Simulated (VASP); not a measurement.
Data:

```
CELL_PARAMETERS angstrom
      4.22539     0.00000     0.00000
      0.00000     2.55508     0.00000
      0.00000     0.00000    26.09367
ATOMIC_POSITIONS crystal
  B  0.02971 0.00000 0.67514
  B  0.49375 0.50000 0.65980
  B  0.00503 0.50000 0.59802
  B  0.49799 0.00000 0.57108
  B  0.00048 0.00000 0.51403
  B  0.50048 0.50000 0.48597
  B  0.99799 0.50000 0.42892
  B  0.50503 0.00000 0.40198
  B  0.99375 0.00000 0.34020
  B  0.52971 0.50000 0.32486
  N  0.35722 0.00000 0.68164
  N  0.86791 0.50000 0.65921
  N  0.37422 0.50000 0.59847
  N  0.87418 0.00000 0.57130
  N  0.37451 0.00000 0.51380
  N  0.87451 0.50000 0.48620
  N  0.37418 0.50000 0.42870
  N  0.87422 0.00000 0.40153
  N  0.36791 0.00000 0.34079
  N  0.85722 0.50000 0.31836
```

Level of theory: PBE GGA, VASP's PBE PAW potentials (set 64) (plane waves; VASP). Numerical set-up: PREC = Normal, LREAL = Auto, 450 eV cut-off, 5×8×1 Γ-centred mesh, Gaussian smearing of 0.050 eV, potentials B N.

At this cut-off the stress carries a Pulay error, which pulls relaxed volumes low.

Task: What does the run give for the energy per atom (σ→0)?

Result: 
```json
{
  "energy per atom (σ→0)": "-8.579 eV/atom"
}
```

The cell is a thin slab with vacuum, built from BN (wurtzite, a metastable high-pressure form): (100) face.
